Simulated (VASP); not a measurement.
# Other small molecules: screened Coulomb integrals of an active space by constrained RPA, by functional

PBE, constrained RPA for the effective Coulomb interaction, VASP 6.6.1. Room added around the molecule (Å): 9; Cutoff of the response function (eV): 80; k mesh: 1 × 1 × 1. Cutoff, mesh and other numerical settings are chosen for each system.

| System | SMILES | Target states |
|---|---|---|
| ZnH₂ | [ZnH2] | HOMO to LUMO+1 |
| Li₂ | [Li][Li] | HOMO and LUMO |
| NaLi | [Li][Na] | HOMO and LUMO |
| KLi | [Li][K] | HOMO and LUMO |
| H₂Te | [TeH2] | HOMO and LUMO |

Order these by screened Coulomb integral, mean over all pairs of target states, the largest first.

## Answer

| System | Screened Coulomb integral, mean over all pairs of target states (eV) | Bare Coulomb integral, mean over all pairs (eV) | Screened exchange between different states, mean (eV) | Bare exchange between different states, mean (eV) |
|---|---|---|---|---|
| H₂Te | 6.92 | 8.14 | 0.21 | 0.28 |
| ZnH₂ | 6.54 | 7.17 | 0.23 | 0.29 |
| Li₂ | 4.69 | 5.58 | 0.70 | 0.82 |
| NaLi | 4.57 | 5.44 | 0.76 | 0.89 |
| KLi | 4.15 | 4.94 | 0.73 | 0.85 |

## Input for KLi

INCAR.step1:
```
ENCUT = 350 ; PREC = Accurate
ISMEAR = -1 ; SIGMA = 0.02
LASPH = True ; EDIFF = 1E-7
GGA = PE ; ALGO = Normal
NELM = 150 ; LWAVE = True
LCHARG = False
```

INCAR.step2, as INCAR.step1 but for:
```
- NELM = 150
+ NELM = 40
+ NELMIN = 12
+ NBANDS = 304
+ LOPTICS = True
```

INCAR.step3:
```
ENCUT = 350 ; PREC = Accurate
ISMEAR = -1 ; SIGMA = 0.02
LASPH = True ; GGA = PE
ALGO = CRPA ; NBANDS = 304
ENCUTGW = 80 ; PRECFOCK = Fast
LOCALIZED_BASIS = BLOCH ; LWAVE = False
LCHARG = False ; NCRPA_BANDS = 5 6
NTARGET_STATES = 5 6
```

KPOINTS:
```
k-points
0
Gamma
  1 1 1
```

POSCAR:
```
KLi
1.0
    9.0000000000      0.0000000000      0.0000000000
    0.0000000000      9.0000000000      0.0000000000
    0.0000000000      0.0000000000     12.2700000000
Li K
1 1
Direct
    0.5000000000      0.5000000000      0.3667481600
    0.5000000000      0.5000000000      0.6332518400
```

Commands (each step's output is kept before the next begins):
```
cat potpaw_PBE.64/Li_GW/POTCAR potpaw_PBE.64/K_sv_GW/POTCAR > POTCAR
cp INCAR.step1 INCAR
mpirun -np 8 vasp_std > vasp.out
cp INCAR.step2 INCAR
mpirun -np 8 vasp_std > vasp.out
cp INCAR.step3 INCAR
mpirun -np 8 vasp_std > vasp.out
```

Time and hardware: 5 timed runs behind this (inputs of 2 to 3 atoms) took 41 to 83 s of wall time each (median 60 s), on 8 MPI ranks of various Intel Xeon processors. The hosts were shared with other jobs.
